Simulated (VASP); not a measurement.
Data:

```yaml
crystal:
  lattice:
    - [4.67156, 0.00000, 0.00000]
    - [-2.33578, 4.04569, 0.00000]
    - [0.00000, 0.00000, 7.64051]
  atoms:
    - { symbol: Cd, position: [0.33333, 0.66667, 0.00001] }
    - { symbol: Cd, position: [0.66667, 0.33333, 0.50001] }
    - { symbol: Te, position: [0.33333, 0.66667, 0.37499] }
    - { symbol: Te, position: [0.66667, 0.33333, 0.87499] }
```

These are PBE GGA, VASP's PBE PAW potentials (set 64) (plane waves; VASP) values and carry that method's errors. Settings: 400 eV cut-off, 6×6×4 Γ-centred mesh, tetrahedra with Blöchl corrections, potentials Cd Te.

The cores are frozen, which limits the accuracy of field gradients.

Question: Give the principal components of the electric field gradient (V/Å²) and the asymmetry η at each nucleus.

Answer: 
| atom | Vxx | Vyy | Vzz | η |
|---|---|---|---|---|
| Cd1 | -0.6 | -0.6 | 1.2 | 0.01 |
| Cd2 | -0.6 | -0.6 | 1.2 | 0.01 |
| Te3 | -3.3 | -3.3 | 6.7 | 0.00 |
| Te4 | -3.3 | -3.3 | 6.7 | 0.00 |

The structure was generated: CdTe was put into the wurtzite type (P6_3mc), which need not be its known phase. It was relaxed first. Every atom sits on a threefold axis, so η is zero by symmetry, and the 0.01 at Cd is numerical noise.
